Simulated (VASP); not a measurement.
End of the OSZICAR of a VASP finite-difference run (IBRION = 6) for the elastic constants of SnTe (rock salt):

**OSZICAR**
```
...
       N       E                     dE             d eps       ncg     rms          rms(c)
DAV:   1    -0.908851790226E+01   -0.25567E+00   -0.49993E+00  1372   0.313E+01    0.270E+00
DAV:   2    -0.889856618140E+01    0.18995E+00   -0.32820E-01  1360   0.909E+00    0.129E+00
DAV:   3    -0.883414898151E+01    0.64417E-01   -0.16063E-01  1396   0.566E+00    0.288E-01
DAV:   4    -0.883259586825E+01    0.15531E-02   -0.88114E-03  1378   0.103E+00    0.239E-01
DAV:   5    -0.883224022303E+01    0.35565E-03   -0.90362E-04  1570   0.355E-01    0.382E-02
DAV:   6    -0.883222783057E+01    0.12392E-04   -0.13561E-04  1300   0.171E-01    0.103E-02
DAV:   7    -0.883222594011E+01    0.18905E-05   -0.50977E-06  1566   0.270E-02    0.489E-03
DAV:   8    -0.883222558678E+01    0.35333E-06   -0.62500E-07  1336   0.832E-03    0.113E-03
DAV:   9    -0.883222557274E+01    0.14039E-07   -0.59496E-08   596   0.289E-03
   7 F= -.88322256E+01 E0= -.88322256E+01  d E =-.235167E-11
       N       E                     dE             d eps       ncg     rms          rms(c)
DAV:   1    -0.891186644263E+01   -0.79641E-01   -0.18310E+00  3520   0.187E+01    0.142E+00
DAV:   2    -0.885908736644E+01    0.52779E-01   -0.10696E-01  3394   0.481E+00    0.734E-01
DAV:   3    -0.883865148939E+01    0.20436E-01   -0.53585E-02  3466   0.320E+00    0.159E-01
DAV:   4    -0.883824398352E+01    0.40751E-03   -0.31498E-03  3358   0.748E-01    0.133E-01
DAV:   5    -0.883815626811E+01    0.87715E-04   -0.27964E-04  4220   0.257E-01    0.432E-02
DAV:   6    -0.883814191603E+01    0.14352E-04   -0.78317E-05  3394   0.141E-01    0.609E-03
DAV:   7    -0.883814172222E+01    0.19381E-06   -0.29438E-06  3878   0.205E-02    0.313E-03
DAV:   8    -0.883814164164E+01    0.80580E-07   -0.18821E-07  2072   0.678E-03
   8 F= -.88381416E+01 E0= -.88381416E+01  d E =-.310021E-17
       N       E                     dE             d eps       ncg     rms          rms(c)
DAV:   1    -0.887547737083E+01   -0.37336E-01   -0.80576E-01  3122   0.838E+00    0.110E+00
DAV:   2    -0.885267367901E+01    0.22804E-01   -0.42148E-02  3086   0.250E+00    0.686E-01
DAV:   3    -0.883815971054E+01    0.14514E-01   -0.19747E-02  3140   0.145E+00    0.451E-02
DAV:   4    -0.883815128161E+01    0.84289E-05   -0.10725E-03  3568   0.378E-01    0.313E-02
DAV:   5    -0.883814281813E+01    0.84635E-05   -0.60585E-05  3314   0.845E-02    0.125E-02
DAV:   6    -0.883814170179E+01    0.11163E-05   -0.30615E-06  4540   0.391E-02    0.378E-03
DAV:   7    -0.883814169834E+01    0.34433E-08   -0.41593E-07  2860   0.835E-03
   9 F= -.88381417E+01 E0= -.88381417E+01  d E =-.307550E-17
       N       E                     dE             d eps       ncg     rms          rms(c)
DAV:   1    -0.885663682438E+01   -0.18495E-01   -0.76778E-01  3234   0.795E+00    0.758E-01
DAV:   2    -0.884614221741E+01    0.10495E-01   -0.25516E-02  3098   0.185E+00    0.474E-01
DAV:   3    -0.883818383262E+01    0.79584E-02   -0.94258E-03  3580   0.115E+00    0.301E-02
DAV:   4    -0.883819317300E+01   -0.93404E-05   -0.51876E-04  3324   0.242E-01    0.217E-02
DAV:   5    -0.883815754473E+01    0.35628E-04   -0.42332E-05  3558   0.906E-02    0.429E-03
DAV:   6    -0.883815082765E+01    0.67171E-05   -0.67927E-06  4026   0.293E-02    0.264E-03
DAV:   7    -0.883814662757E+01    0.42001E-05   -0.32691E-07  2888   0.587E-03    0.100E-03
DAV:   8    -0.883814378470E+01    0.28429E-05   -0.34292E-08  1550   0.231E-03    0.217E-04
DAV:   9    -0.883814237003E+01    0.14147E-05   -0.11930E-08  1454   0.137E-03    0.145E-04
DAV:  10    -0.883814179290E+01    0.57713E-06   -0.31085E-09  1436   0.629E-04    0.383E-05
DAV:  11    -0.883814172306E+01    0.69839E-07   -0.87480E-10  1454   0.379E-04
  10 F= -.88381417E+01 E0= -.88381417E+01  d E =-.308222E-17
       N       E                     dE             d eps       ncg     rms          rms(c)
DAV:   1    -0.887536566991E+01   -0.37224E-01   -0.81690E-01  3058   0.854E+00    0.110E+00
DAV:   2    -0.885267688950E+01    0.22689E-01   -0.43149E-02  3126   0.255E+00    0.686E-01
DAV:   3    -0.883817323701E+01    0.14504E-01   -0.19880E-02  3134   0.146E+00    0.482E-02
DAV:   4    -0.883815136261E+01    0.21874E-04   -0.11156E-03  3690   0.408E-01    0.322E-02
DAV:   5    -0.883814244975E+01    0.89129E-05   -0.55628E-05  3656   0.104E-01    0.118E-02
DAV:   6    -0.883814169518E+01    0.75457E-06   -0.28193E-06  4364   0.308E-02    0.383E-03
DAV:   7    -0.883814169652E+01   -0.13392E-08   -0.42322E-07  2734   0.883E-03
  11 F= -.88381417E+01 E0= -.88381417E+01  d E =-.307601E-17
       N       E                     dE             d eps       ncg     rms          rms(c)
DAV:   1    -0.885653858467E+01   -0.18397E-01   -0.71293E-01  3314   0.783E+00    0.759E-01
DAV:   2    -0.884585381562E+01    0.10685E-01   -0.23170E-02  3140   0.178E+00    0.473E-01
DAV:   3    -0.883813627845E+01    0.77175E-02   -0.96336E-03  3470   0.114E+00    0.307E-02
DAV:   4    -0.883815376004E+01   -0.17482E-04   -0.56424E-04  3436   0.257E-01    0.217E-02
DAV:   5    -0.883813991873E+01    0.13841E-04   -0.44196E-05  3730   0.942E-02    0.426E-03
DAV:   6    -0.883814072960E+01   -0.81088E-06   -0.61033E-06  3988   0.282E-02    0.186E-03
DAV:   7    -0.883814123263E+01   -0.50302E-06   -0.33703E-07  2884   0.651E-03    0.437E-04
DAV:   8    -0.883814146358E+01   -0.23095E-06   -0.30854E-08  1526   0.167E-03    0.177E-04
DAV:   9    -0.883814160726E+01   -0.14368E-06   -0.77791E-09  1454   0.118E-03    0.712E-05
DAV:  10    -0.883814162631E+01   -0.19053E-07   -0.21166E-09  1472   0.629E-04
  12 F= -.88381416E+01 E0= -.88381416E+01  d E =-.308227E-17
       N       E                     dE             d eps       ncg     rms          rms(c)
DAV:   1    -0.887532809686E+01   -0.37186E-01   -0.83004E-01  3022   0.853E+00    0.110E+00
DAV:   2    -0.885267112751E+01    0.22657E-01   -0.43426E-02  3090   0.255E+00    0.686E-01
DAV:   3    -0.883817832393E+01    0.14493E-01   -0.20016E-02  3190   0.146E+00    0.487E-02
DAV:   4    -0.883815155472E+01    0.26769E-04   -0.11186E-03  3686   0.408E-01    0.324E-02
DAV:   5    -0.883814244173E+01    0.91130E-05   -0.56683E-05  3800   0.107E-01    0.119E-02
DAV:   6    -0.883814169868E+01    0.74305E-06   -0.27393E-06  4306   0.304E-02    0.386E-03
DAV:   7    -0.883814169679E+01    0.18895E-08   -0.43189E-07  2910   0.969E-03
  13 F= -.88381417E+01 E0= -.88381417E+01  d E =-.308156E-17
       N       E                     dE             d eps       ncg     rms          rms(c)
DAV:   1    -0.884427806788E+01   -0.61364E-02   -0.14396E+00  1384   0.920E+00    0.579E-01
DAV:   2    -0.884323880555E+01    0.10393E-02   -0.55085E-02  1356   0.248E+00    0.329E-01
DAV:   3    -0.883923496831E+01    0.40038E-02   -0.43489E-03  1396   0.758E-01    0.863E-02
DAV:   4    -0.883890003011E+01    0.33494E-03   -0.53913E-04  1678   0.348E-01    0.180E-02
DAV:   5    -0.883889406758E+01    0.59625E-05   -0.62746E-05  1294   0.813E-02    0.524E-03
DAV:   6    -0.883888874723E+01    0.53203E-05   -0.22995E-06  1672   0.139E-02    0.127E-03
DAV:   7    -0.883888664540E+01    0.21018E-05   -0.12311E-07   752   0.411E-03    0.352E-04
DAV:   8    -0.883888604210E+01    0.60330E-06   -0.23784E-08   620   0.186E-03    0.295E-04
DAV:   9    -0.883888578534E+01    0.25676E-06   -0.62652E-09   608   0.931E-04    0.178E-04
DAV:  10    -0.883888545357E+01    0.33178E-06   -0.29458E-09   596   0.766E-04    0.429E-05
DAV:  11    -0.883888536829E+01    0.85278E-07   -0.10387E-09   602   0.436E-04
  14 F= -.88388854E+01 E0= -.88388854E+01  d E =-.845828E-11
       N       E                     dE             d eps       ncg     rms          rms(c)
DAV:   1    -0.883010655352E+01    0.87789E-02   -0.35031E+00  1378   0.126E+01    0.303E-01
DAV:   2    -0.883885021527E+01   -0.87437E-02   -0.89301E-02  1542   0.267E+00    0.894E-02
DAV:   3    -0.883888573430E+01   -0.35519E-04   -0.74421E-04  1396   0.290E-01    0.670E-02
DAV:   4    -0.883888504204E+01    0.69226E-06   -0.59629E-05  1692   0.899E-02    0.271E-02
DAV:   5    -0.883888534262E+01   -0.30059E-06   -0.20047E-06  1306   0.119E-02    0.341E-03
DAV:   6    -0.883888535096E+01   -0.83396E-08   -0.86017E-08   734   0.277E-03
  15 F= -.88388854E+01 E0= -.88388854E+01  d E =-.843218E-11
       N       E                     dE             d eps       ncg     rms          rms(c)
DAV:   1    -0.883593351318E+01    0.29518E-02   -0.12048E+00  1294   0.772E+00    0.105E-01
DAV:   2    -0.883887071508E+01   -0.29372E-02   -0.29872E-02  1536   0.167E+00    0.384E-02
DAV:   3    -0.883888232184E+01   -0.11607E-04   -0.24099E-04  1440   0.162E-01    0.289E-02
DAV:   4    -0.883888120514E+01    0.11167E-05   -0.21120E-05  1644   0.549E-02    0.136E-02
DAV:   5    -0.883888135143E+01   -0.14630E-06   -0.16348E-06  1362   0.109E-02    0.181E-03
DAV:   6    -0.883888134459E+01    0.68412E-08   -0.11878E-07   898   0.263E-03
  16 F= -.88388813E+01 E0= -.88388813E+01  d E =-.843939E-11
       N       E                     dE             d eps       ncg     rms          rms(c)
DAV:   1    -0.883798908962E+01    0.89226E-03   -0.35626E-01  1150   0.242E+00    0.143E-01
DAV:   2    -0.883890889263E+01   -0.91980E-03   -0.10168E-02  1282   0.591E-01    0.428E-02
DAV:   3    -0.883888618984E+01    0.22703E-04   -0.15343E-04  1408   0.933E-02    0.276E-02
DAV:   4    -0.883888137280E+01    0.48170E-05   -0.26001E-05  1292   0.299E-02    0.772E-03
DAV:   5    -0.883888138274E+01   -0.99340E-08   -0.33402E-06  1222   0.108E-02    0.106E-02
DAV:   6    -0.883888135070E+01    0.32038E-07   -0.22650E-07  1336   0.299E-03
  17 F= -.88388814E+01 E0= -.88388814E+01  d E =-.845065E-11
```

Problem. Which electronic solver shows in the log?

Solution. It is blocked Davidson (ALGO = Normal, or the opening steps of other solvers). The INCAR had ALGO = Normal.

Problem. Is the last step electronically converged, and is its energy that of the relaxed crystal?

Solution. It is converged: the last energy change is below EDIFF. But the energy is that of a cell with one atom slightly displaced, not of the relaxed crystal. The run had EDIFF = 1E-7, NELM = 100 (LDA (Ceperley-Alder, Perdew-Zunger), plane waves, VASP's LDA PAW potentials (set 64)).

The compound is SnTe in the rock salt structure, which distorts at low temperature. It was relaxed first.
